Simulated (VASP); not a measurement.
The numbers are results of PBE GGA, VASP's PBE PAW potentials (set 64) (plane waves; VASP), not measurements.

A VASP calculation is set up with these files.

POSCAR:
```
Ag
1
    0.0000000000     2.0726947115     2.0726947115
    2.0726947115     0.0000000000     2.0726947115
    2.0726947115     2.0726947115     0.0000000000
Ag
1
Direct
  0.0000000000   0.0000000000   0.0000000000
```

### KPOINTS
```
k-points along high-symmetry lines
15
Line-mode
Reciprocal
  0.000000   0.000000   0.000000 ! GAMMA
  0.500000   0.000000   0.500000 ! X

  0.500000   0.000000   0.500000 ! X
  0.625000   0.250000   0.625000 ! U

  0.375000   0.375000   0.750000 ! K
  0.000000   0.000000   0.000000 ! GAMMA

  0.000000   0.000000   0.000000 ! GAMMA
  0.500000   0.500000   0.500000 ! L

  0.500000   0.500000   0.500000 ! L
  0.500000   0.250000   0.750000 ! W

  0.500000   0.250000   0.750000 ! W
  0.500000   0.000000   0.500000 ! X
```

INCAR:
```
SYSTEM=Ag
PREC=Accurate; ENCUT=520; LREAL=.False.
LASPH=.True.; ICHARG=11
EDIFF=1E-7; NELM=100; ALGO=Normal
LMAXMIX=4
ISMEAR=0; SIGMA=0.05
GGA=PE
LWAVE=.False.; LCHARG=.False.; LORBIT=11
```

POTCAR, in this order: Ag (PBE.64 set). Program: vasp_std. Read from the step before: CHGCAR.

Output

### OUTCAR
```
 ion  position               nearest neighbor table
   1  0.000  0.000  0.000-
  LATTYP: Found a face centered cubic cell.
 ALAT       =     4.1453894230
 Subroutine PRICEL returns:
 Original cell was already a primitive cell.
 Subroutine GETGRP returns: Found 48 space group operations
The static configuration has the point symmetry O_h .
The dynamic configuration has the point symmetry O_h .
 Subroutine INISYM returns: Found 48 space group operations
   k-points           NKPTS =     90   k-points in BZ     NKDIM =     90   number of bands    NBANDS=      9
   number of dos      NEDOS =    301   number of ions     NIONS =      1
   total plane-waves  NPLWV =  13824
   dimension x,y,z NGX =    24 NGY =   24 NGZ =   24
   dimension x,y,z NGXF=    48 NGYF=   48 NGZF=   48
   ions per type =               1
   PREC   = accura    normal or accurate (medium, high low for compatibility)
   ISTART =      0    job   : 0-new  1-cont  2-samecut
   ICHARG =     11    charge: 1-file 2-atom 10-const
   ISPIN  =      1    spin polarized calculation?
   LNONCOLLINEAR =      F non collinear calculations
   LSORBIT =      F    spin-orbit coupling
   INIWAV =      1    electr: 0-lowe 1-rand  2-diag
   ENCUT  =  520.0 eV  38.22 Ry    6.18 a.u.   5.45  5.45  5.45*2*pi/ulx,y,z
   NELM   =    100;   NELMIN=  2; NELMDL= -5     # of ELM steps
   EDIFF  = 0.1E-06   stopping-criterion for ELM
   LREAL  =      F    real-space projection
   NLSPLINE    = F    spline interpolate recip. space projectors
   LMAXMIX     =    4 max onsite mixed and CHGCAR
   VOSKOWN=      0    Vosko Wilk Nusair interpolation
   EDIFFG = 0.1E-05   stopping-criterion for IOM
   NSW    =      0    number of steps for IOM
   NBLOCK =      1;   KBLOCK =      1    inner block; outer block
   IBRION =     -1    ionic relax: 0-MD 1-quasi-New 2-CG
   NFREE  =      0    steps in history (QN), initial steepest desc. (CG)
   ISIF   =      2    stress and relaxation
   ISYM   =      2    0-nonsym 1-usesym 2-fastsym
   TEIN   =    0.0    initial temperature
   TEBEG  =    0.0;   TEEND  =   0.0 temperature during run
   SMASS  =  -3.00    Nose mass-parameter (am)
   PSTRESS=    0.0 pullay stress
   NELECT =      11.0000    total number of electrons
   EFERMI =   0.00;   METHOD = LEGACY
   ISMEAR =     0;   SIGMA  =   0.05  broadening in eV -4-tet -1-fermi 0-gaus
   IALGO  =     38    algorithm
   LDIAG  =      T    sub-space diagonalisation (order eigenvalues)
   IMIX   =      4    mixing-type and parameters
     AMIX     =   0.40;   BMIX     =  1.00
     AMIX_MAG =   1.60;   BMIX_MAG =  1.00
     AMIN     =   0.10
   GGA     = PE    functional components
   VOSKOWN =     0    Vosko Wilk Nusair interpolation
   LHFCALC =     F    Hartree Fock is set to
   LHFONE  =     F    Hartree Fock one center treatment
   AEXX    =    0.0000 exact exchange contribution
   IVDW    =     0    specifies the selected vdW correction
   LEPSILON=     F    determine dielectric tensor
   LRPA    =     F    only Hartree local field effects (RPA)
  energy-cutoff  :      520.00
  volume of cell :       17.81
      direct lattice vectors                 reciprocal lattice vectors
     0.000000000  2.072694712  2.072694712    -0.241231860  0.241231860  0.241231860
     2.072694712  0.000000000  2.072694712     0.241231860 -0.241231860  0.241231860
     2.072694712  2.072694712  0.000000000     0.241231860  0.241231860 -0.241231860
 k-point     1 :   0.0000 0.0000 0.0000  plane waves:     531
 k-point     2 :   0.0357 0.0000 0.0357  plane waves:     503
 k-point     3 :   0.0714 0.0000 0.0714  plane waves:     503
 k-point     4 :   0.1071 0.0000 0.1071  plane waves:     495
 k-point     5 :   0.1429 0.0000 0.1429  plane waves:     487
 k-point     6 :   0.1786 0.0000 0.1786  plane waves:     488
 k-point     7 :   0.2143 0.0000 0.2143  plane waves:     480
 k-point     8 :   0.2500 0.0000 0.2500  plane waves:     480
 k-point     9 :   0.2857 0.0000 0.2857  plane waves:     488
 k-point    10 :   0.3214 0.0000 0.3214  plane waves:     480
 k-point    11 :   0.3571 0.0000 0.3571  plane waves:     480
...
```

### OSZICAR
```
       N       E                     dE             d eps       ncg     rms          rms(c)
DAV:   1     0.459553953278E+02    0.45955E+02   -0.57550E+03  1660   0.109E+03
DAV:   2    -0.289547575949E+01   -0.48851E+02   -0.46126E+02  1654   0.211E+02
DAV:   3    -0.323422217399E+01   -0.33875E+00   -0.33868E+00  1965   0.216E+01
DAV:   4    -0.323484697331E+01   -0.62480E-03   -0.62478E-03  1820   0.851E-01
DAV:   5    -0.323485169687E+01   -0.47236E-05   -0.47243E-05  1938   0.679E-02
DAV:   6    -0.323485174729E+01   -0.50417E-07   -0.48713E-07  1856   0.572E-03
   1 F= -.32348517E+01 E0= -.32345137E+01  d E =-.676117E-03
```

**OUTCAR**
```
 val. band max:        9.0576501090   @ k =   0.5000   0.4107   0.5893

 cond. band min:       9.0791803553   @ k =   0.2946   0.2946   0.5893



 k-point     1 :       0.0000    0.0000    0.0000
  band No.  band energies     occupation
      1       0.3863      2.00000
      2       3.1855      2.00000
      3       3.1855      2.00000
      4       3.1855      2.00000
      5       4.1421      2.00000
      6       4.1421      2.00000
      7      23.7633      0.00000
      8      27.0841      0.00000
      9      27.0841      0.00000

 k-point     2 :       0.0357    0.0000    0.0357
  band No.  band energies     occupation
      1       0.4380      2.00000
      2       3.1660      2.00000
      3       3.2037      2.00000
      4       3.2037      2.00000
      5       4.1226      2.00000
      6       4.1506      2.00000
      7      23.7757      0.00000
      8      26.8582      0.00000
      9      26.9400      0.00000

 k-point     3 :       0.0714    0.0000    0.0714
  band No.  band energies     occupation
      1       0.5913      2.00000
      2       3.1087      2.00000
      3       3.2577      2.00000
      4       3.2577      2.00000
      5       4.0667      2.00000
      6       4.1754      2.00000
      7      23.8114      0.00000
      8      26.3297      0.00000
      9      26.5128      0.00000

 k-point     4 :       0.1071    0.0000    0.1071
  band No.  band energies     occupation
      1       0.8395      2.00000
      2       3.0177      2.00000
      3       3.3466      2.00000
      4       3.3466      2.00000
      5       3.9837      2.00000
      6       4.2157      2.00000
      7      23.8668      0.00000
      8      25.7191      0.00000
      9      25.8365      0.00000

 k-point     5 :       0.1429    0.0000    0.1429
  band No.  band energies     occupation
      1       1.1677      2.00000
      2       2.8988      2.00000
      3       3.4684      2.00000
      4       3.4684      2.00000
...
```

The k-points of this step lie only on lines through the Brillouin zone, so its total energy has no physical meaning. With the density held fixed, VASP's stress and forces aren't correct either. Silver is a metal: the band edges printed here are only the highest filled and lowest empty states among the k-points of the path, not the edges of a gap. The occupations also come from filling the path's points alone, so the Fermi level has to be taken from a self-consistent run on a uniform mesh.

The crystal is elemental Ag in the fcc structure. It was relaxed first.
